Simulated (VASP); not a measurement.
These are PBE GGA, VASP's PBE PAW potentials (set 64) (plane waves; VASP 6.6.1) values and carry that method's errors.

The input files of a VASP run:

**KPOINTS**
```
Automatic mesh
0
Gamma
11 11 11
0 0 0
```

INCAR:
```
LREAL = .FALSE.   # projection in real space or not
EDIFF = 1E-6
ISMEAR = 1   # Methfessel-Paxton
SYSTEM = Na
SIGMA = 0.1
GGA = PE   # PBE
ALGO = Normal   # blocked Davidson
IMIX = 4
AMIX = 0.1
NELM = 100
LASPH = .TRUE.   # aspherical one-centre terms
ENCUT = 400   # plane-wave cut-off (eV)
PREC = Accurate
BMIX = 0.0001
ISIF = 2
LWAVE = .FALSE.
LCHARG = .FALSE.
```

### POSCAR
```
Na
1.0
 -2.1643130000   2.1486270000   2.1734010000
  2.1643130000  -2.1486270000   2.1734010000
  2.1643130000   2.1486270000  -2.1734010000
Na
1
Cartesian
  0.0000000000   0.0000000000   0.0000000000
```

POTCAR, in this order: Na_pv (PBE.64 set). Program: vasp_std.

Problem. Estimate the energy per atom (σ→0), band gap (on the k-mesh).

Solution. 
```json
{
 "energy per atom (σ→0)": "-1.307 eV/atom",
 "band gap (on the k-mesh)": "none (metal, semimetal or under 0.01 eV)"
}
```

**OSZICAR**
```
...
DAV:   4    -0.130695018733E+01   -0.33616E-02   -0.33616E-02  3745   0.218E+00
DAV:   5    -0.130699597769E+01   -0.45790E-04   -0.45790E-04  3934   0.215E-01    0.205E-01
DAV:   6    -0.130683319542E+01    0.16278E-03   -0.62964E-05  3927   0.132E-01    0.184E-01
DAV:   7    -0.130684662478E+01   -0.13429E-04   -0.34938E-03  3178   0.934E-01    0.449E-02
DAV:   8    -0.130677350805E+01    0.73117E-04   -0.25687E-04  3458   0.361E-01    0.799E-03
DAV:   9    -0.130677125333E+01    0.22547E-05   -0.16229E-05  3703   0.878E-02    0.277E-03
DAV:  10    -0.130677138730E+01   -0.13397E-06   -0.33434E-07  1701   0.925E-03
   1 F= -.13067714E+01 E0= -.13067079E+01  d E =-.190494E-03
```

The crystal is Na in a bcc structure strained slightly to body-centred orthorhombic (Immm). The cell was not relaxed at this level. The run is one of a series of settings (AMIX = 0.1, BMIX = 0.0001, IMIX = 4 against the base run), some of them coarse on purpose.
